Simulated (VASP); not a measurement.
Computed with modified Becke-Johnson potential (mBJ), VASP's PBE PAW potentials (set 64) (plane waves; VASP).

A VASP calculation is set up with these files.

### POSCAR
```
InP
1
    5.9047408583     0.0000000000     0.0000000000
    0.0000000000     4.2101718797     0.0000000000
    0.0000000000     0.0000000000     4.1384289882
In P
2 2
Direct
  0.9985864566   0.0000000000   0.0000000000
  0.4985864566   0.5000000000   0.5000000000
  0.2514135434   0.0000000000   0.5000000000
  0.7514135434   0.5000000000   0.0000000000
```

KPOINTS:
```
Automatic
0
gamma
 4 5 5
0 0 0
```

INCAR:
```
SYSTEM = InP
PREC = Accurate
ENCUT = 400
EDIFF = 1E-6
NELM = 200
ALGO = Normal
LREAL = .FALSE.
LASPH = .TRUE.
ISMEAR = 0
SIGMA = 0.05
METAGGA = MBJ
LMIXTAU = .TRUE.
LMAXMIX = 4
LWAVE = .FALSE.
LCHARG = .FALSE.
LORBIT = 11
ISIF = 0
```

### KPOINTS_OPT
```
k-points along high-symmetry lines
15
Line-mode
Reciprocal
  0.000000   0.000000   0.000000 ! GAMMA
  0.500000   0.500000   0.000000 ! S

  0.000000   0.000000   0.000000 ! GAMMA
  0.000000   0.000000   0.500000 ! Z

  0.000000   0.000000   0.000000 ! GAMMA
  0.500000   0.000000   0.000000 ! X

  0.000000   0.000000   0.000000 ! GAMMA
  0.000000   0.500000   0.000000 ! Y

  0.000000   0.000000   0.000000 ! GAMMA
  0.500000   0.000000   0.500000 ! U

  0.000000   0.000000   0.000000 ! GAMMA
  0.000000   0.500000   0.500000 ! T

  0.500000   0.500000   0.000000 ! S
  0.500000   0.500000   0.500000 ! R

  0.000000   0.000000   0.500000 ! Z
  0.500000   0.500000   0.500000 ! R
```

POTCAR, in this order: In_d P (PBE.64 set). Program: vasp_std. Read from the step before: WAVECAR.

Output of the run:

**OUTCAR**
```
 ion  position               nearest neighbor table
   1  0.999  0.000  0.000-   3 2.55   3 2.55   4 2.56   4 2.56
   2  0.499  0.500  0.500-   4 2.55   4 2.55   3 2.56   3 2.56
   3  0.251  0.000  0.500-   1 2.55   1 2.55   2 2.56   2 2.56
   4  0.751  0.500  0.000-   2 2.55   2 2.55   1 2.56   1 2.56
  LATTYP: Found a simple orthorhombic cell.
 ALAT       =     4.1384289882
 B/A-ratio  =     1.0173357793
 C/A-ratio  =     1.4268073405
 Subroutine PRICEL returns following result:
  LATTYP: Found a body centered orthorhombic cell.
 ALAT       =     4.1384289882
 B/A-ratio  =     1.0173357793
 C/A-ratio  =     1.4268073405
 Subroutine GETGRP returns: Found  4 space group operations
The static configuration has the point symmetry C_2v.
The dynamic configuration has the point symmetry C_2v.
 Subroutine INISYM returns: Found  4 space group operations
 Subroutine IBZKPT returns following result:
 Found     27 irreducible k-points:

 Following reciprocal coordinates:
            Coordinates               Weight
  0.000000  0.000000  0.000000      1.000000
  0.250000  0.000000  0.000000      2.000000
...
```

**OSZICAR**
```
       N       E                     dE             d eps       ncg     rms          rms(c)
DAV:   1     0.615729454712E+03    0.61573E+03   -0.18016E+00  1566   0.176E+01    0.201E+00
DAV:   2     0.615338482833E+03   -0.39097E+00   -0.28806E+00  1188   0.144E+01    0.476E+00
DAV:   3     0.615391669884E+03    0.53187E-01   -0.10720E-01  1366   0.231E+00    0.477E+00
DAV:   4     0.615353150352E+03   -0.38520E-01   -0.77434E-03  1822   0.415E-01    0.499E+00
DAV:   5     0.615409312600E+03    0.56162E-01   -0.74985E-04  1500   0.170E-01    0.476E+00
DAV:   6     0.616827960203E+03    0.14186E+01   -0.92133E-01  1344   0.539E+00    0.494E+00
DAV:   7     0.616855783646E+03    0.27823E-01   -0.12973E-01  1230   0.227E+00    0.509E+00
DAV:   8     0.616833839850E+03   -0.21944E-01   -0.46771E-03  1394   0.402E-01    0.477E+00
DAV:   9     0.616867632785E+03    0.33793E-01   -0.32351E-03  1260   0.356E-01    0.414E+00
DAV:  10     0.617264319563E+03    0.39669E+00   -0.15945E-02  1440   0.143E+00    0.242E+00
DAV:  11     0.617294654119E+03    0.30335E-01   -0.79594E-03  1200   0.750E-01    0.278E+00
DAV:  12     0.617266308858E+03   -0.28345E-01   -0.77726E-03  1376   0.580E-01    0.186E+00
DAV:  13     0.617266733516E+03    0.42466E-03   -0.13392E-03  1498   0.203E-01    0.179E+00
DAV:  14     0.617168485921E+03   -0.98248E-01   -0.32337E-03  1254   0.339E-01    0.102E+00
DAV:  15     0.617060815742E+03   -0.10767E+00   -0.42416E-03  1374   0.394E-01    0.423E-01
DAV:  16     0.617083759317E+03    0.22944E-01   -0.94428E-04  1200   0.201E-01    0.419E-01
DAV:  17     0.617105090977E+03    0.21332E-01   -0.39224E-04  1200   0.162E-01    0.356E-01
DAV:  18     0.617129517548E+03    0.24427E-01   -0.13102E-04  1352   0.725E-02    0.218E-01
DAV:  19     0.617150961967E+03    0.21444E-01   -0.10496E-04  1230   0.584E-02    0.830E-02
DAV:  20     0.617157280383E+03    0.63184E-02   -0.62296E-05  1236   0.424E-02    0.634E-02
DAV:  21     0.617162133726E+03    0.48533E-02   -0.14588E-05   996   0.337E-02    0.393E-02
DAV:  22     0.617161536822E+03   -0.59690E-03   -0.69744E-06  1164   0.164E-02    0.217E-02
DAV:  23     0.617162322660E+03    0.78584E-03   -0.38944E-06  1020   0.105E-02    0.860E-03
DAV:  24     0.617161819939E+03   -0.50272E-03   -0.88657E-07   804   0.667E-03    0.610E-03
DAV:  25     0.617162438306E+03    0.61837E-03   -0.27313E-07   654   0.535E-03    0.988E-04
DAV:  26     0.617162378365E+03   -0.59941E-04   -0.13914E-07   678   0.356E-03    0.251E-03
DAV:  27     0.617162413914E+03    0.35549E-04   -0.35009E-08   672   0.185E-03    0.216E-03
DAV:  28     0.617162343027E+03   -0.70887E-04   -0.12466E-08   630   0.110E-03    0.166E-03
DAV:  29     0.617162283820E+03   -0.59207E-04   -0.10296E-08   630   0.884E-04    0.935E-04
DAV:  30     0.617162220278E+03   -0.63542E-04   -0.11105E-08   630   0.699E-04    0.420E-04
DAV:  31     0.617162205070E+03   -0.15209E-04   -0.60532E-09   618   0.703E-04    0.250E-04
DAV:  32     0.617162198747E+03   -0.63232E-05   -0.21696E-09   624   0.370E-04    0.133E-04
DAV:  33     0.617162205060E+03    0.63136E-05   -0.11579E-09   630   0.261E-04    0.266E-04
DAV:  34     0.617162205078E+03    0.17965E-07   -0.81440E-10   612   0.188E-04
   1 F= 0.61716221E+03 E0= 0.61716221E+03  d E =-.932217E-11
       N       E                     dE             ncg
       N       E                     dE             ncg
       N       E                     dE             ncg
       N       E                     dE             ncg
       N       E                     dE             ncg
```

File OUTCAR:
```
------------------------ aborting loop because EDIFF is reached ----------------------------------------
  volume of cell :      102.88
      direct lattice vectors                 reciprocal lattice vectors
     5.904740858  0.000000000  0.000000000     0.169355442  0.000000000  0.000000000
     0.000000000  4.210171880  0.000000000     0.000000000  0.237519994  0.000000000
     0.000000000  0.000000000  4.138428988     0.000000000  0.000000000  0.241637588
  FREE ENERGIE OF THE ION-ELECTRON SYSTEM (eV)
  ---------------------------------------------------
  free  energy   TOTEN  =       617.1622050782 eV

  energy  without entropy=      617.1622050782  energy(sigma->0) =      617.16220508

     CMBJ =    1.0000

     CMBJA=   -0.0120

     CMBJB=    1.0230

     CMBJE=    0.5000

    CMBJ =    1.2217

 total charge

# of ion       s       p       d       tot
------------------------------------------
    1        0.751   0.757   9.919  11.427
    2        0.751   0.757   9.919  11.427
    3        0.998   1.539   0.000   2.537
    4        0.998   1.539   0.000   2.537
--------------------------------------------------
tot          3.499   4.592  19.838  27.929
```
(Selected blocks of OUTCAR.)

**OUTCAR**
```
 val. band max:        4.9125465334   @ k =   0.0000   0.0000   0.0000

 cond. band min:       6.4010025156   @ k =   0.0000   0.0000   0.0000


 Fermi energy:         5.1200638888

 k-point     1 :       0.0000    0.0000    0.0000
  band No.  band energies     occupation
      1      -9.7437      2.00000
      2      -9.5918      2.00000
      3      -9.5900      2.00000
      4      -9.5877      2.00000
      5      -9.5051      2.00000
      6      -9.4968      2.00000
      7      -9.4551      2.00000
      8      -9.4163      2.00000
      9      -9.4142      2.00000
     10      -9.3850      2.00000
     11      -6.2955      2.00000
     12      -4.1175      2.00000
     13      -0.4169      2.00000
     14       2.6790      2.00000
     15       2.8498      2.00000
     16       4.8029      2.00000
     17       4.8560      2.00000
     18       4.9125      2.00000
     19       6.4010      0.00000
     20       7.3596      0.00000
     21       7.8768      0.00000
     22       9.5012      0.00000

 k-point     2 :       0.2500    0.0000    0.0000
  band No.  band energies     occupation
      1      -9.7239      2.00000
      2      -9.6160      2.00000
      3      -9.5795      2.00000
      4      -9.5749      2.00000
      5      -9.5182      2.00000
      6      -9.5105      2.00000
      7      -9.4486      2.00000
      8      -9.4209      2.00000
      9      -9.4099      2.00000
     10      -9.3893      2.00000
     11      -6.0735      2.00000
     12      -4.6160      2.00000
     13       0.3227      2.00000
     14       2.9063      2.00000
     15       3.0731      2.00000
     16       3.5901      2.00000
     17       4.3520      2.00000
     18       4.4813      2.00000
     19       7.5112      0.00000
     20       7.6125      0.00000
     21       8.2178      0.00000
     22       9.0231      0.00000

 k-point     3 :       0.5000    0.0000    0.0000
  band No.  band energies     occupation
      1      -9.6730      2.00000
...
```

mBJ is a potential without an energy functional, so only the levels count. Unless said otherwise, spin-orbit coupling is left out, though it shifts the bands of the heavy elements here.

The compound is InP in a strained zinc blende structure. The cell is a periodic bulk cell without vacuum, distorted from cubic to orthorhombic, with a different strain along each of its three axes.
